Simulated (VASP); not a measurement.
A VASP calculation is set up with these files.

### POSCAR
```
Ge3N4
1
    8.0509300000     0.0000000000     0.0000000000
   -4.0254650000     6.9723100000     0.0000000000
    0.0000000000     0.0000000000     3.0835200000
Ge N
6 8
Direct
  0.8258140000   0.2412740000   0.7884940000
  0.1776790000   0.7669950000   0.2405760000
  0.5841760000   0.8155200000   0.2177950000
  0.4267810000   0.1844440000   0.7597960000
  0.7562170000   0.5860590000   0.7382430000
  0.2518770000   0.4102340000   0.2248530000
  0.6815540000   0.3395760000   0.7745400000
  0.3238980000   0.6729630000   0.2394100000
  0.6519300000   0.9544310000   0.7502090000
  0.3306200000   0.0333390000   0.2766530000
  0.6839920000   0.6662630000   0.2477100000
  0.3140580000   0.3399510000   0.7468580000
  0.0230300000   0.6874420000   0.7752770000
  0.9683750000   0.3015100000   0.2195880000
```

INCAR:
```
SYSTEM = Ge3N4
PREC = Accurate
ENCUT = 400
EDIFF = 1E-6
NELM = 100
ALGO = Normal
LREAL = Auto
LASPH = .TRUE.
ISMEAR = 0
SIGMA = 0.01
LMAXMIX = 4
LWAVE = .FALSE.
LCHARG = .FALSE.
ISIF = 2
```

KPOINTS:
```
Automatic
0
gamma
2 2 5
0.5 0.5 0.5
```

POTCAR, in this order: Ge_d N (LDA.64 set). Program: vasp_std.

Problem. Write an equivalent input for the unnamed code.

Solution. One equivalent input (not run):
Unnamed-code input:
```yaml
crystal:
  lattice:
    - [8.0509300, 0.0000000, 0.0000000]
    - [-4.0254650, 6.9723100, 0.0000000]
    - [0.0000000, 0.0000000, 3.0835200]
  atoms:
    - { symbol: Ge, position: [0.8258140, 0.2412740, 0.7884940] }
    - { symbol: Ge, position: [0.1776790, 0.7669950, 0.2405760] }
    - { symbol: Ge, position: [0.5841760, 0.8155200, 0.2177950] }
    - { symbol: Ge, position: [0.4267810, 0.1844440, 0.7597960] }
    - { symbol: Ge, position: [0.7562170, 0.5860590, 0.7382430] }
    - { symbol: Ge, position: [0.2518770, 0.4102340, 0.2248530] }
    - { symbol: N, position: [0.6815540, 0.3395760, 0.7745400] }
    - { symbol: N, position: [0.3238980, 0.6729630, 0.2394100] }
    - { symbol: N, position: [0.6519300, 0.9544310, 0.7502090] }
    - { symbol: N, position: [0.3306200, 0.0333390, 0.2766530] }
    - { symbol: N, position: [0.6839920, 0.6662630, 0.2477100] }
    - { symbol: N, position: [0.3140580, 0.3399510, 0.7468580] }
    - { symbol: N, position: [0.0230300, 0.6874420, 0.7752770] }
    - { symbol: N, position: [0.9683750, 0.3015100, 0.2195880] }
kpoints:
  mp_grid: { grid: [2, 2, 5], shift: [0.5, 0.5, 0.5] }
hamiltonian:
  xc: lda
  pseudopotentials: { kind: paw }
scf:
  occupations: { method: gaussian, width: 0.01 }
  max_iter: 100
output: { forces: true, stress: true, eigenvalues: true }
```
The two are equivalent in intent, not identical: each code has its own PAW files, so the cut-off isn't converted (ENCUT is set for VASP's; basis.ecutwfc is left out, and the unnamed code then takes the one that its files recommend); the unnamed code stops its SCF on the density residual and VASP on the energy change (EDIFF); the unnamed code's lda is the Perdew-Wang form, while the LDA potentials of VASP carry Perdew-Zunger's.

The structure comes from a computed database's Ge3N4 entry; how it stands against other phases isn't given here. The cell was not relaxed at this level, atoms are displaced from their ideal sites. The k-mesh is coarse (spacing up to 0.45 per Å, 2π included), so the numbers may not be converged in it.
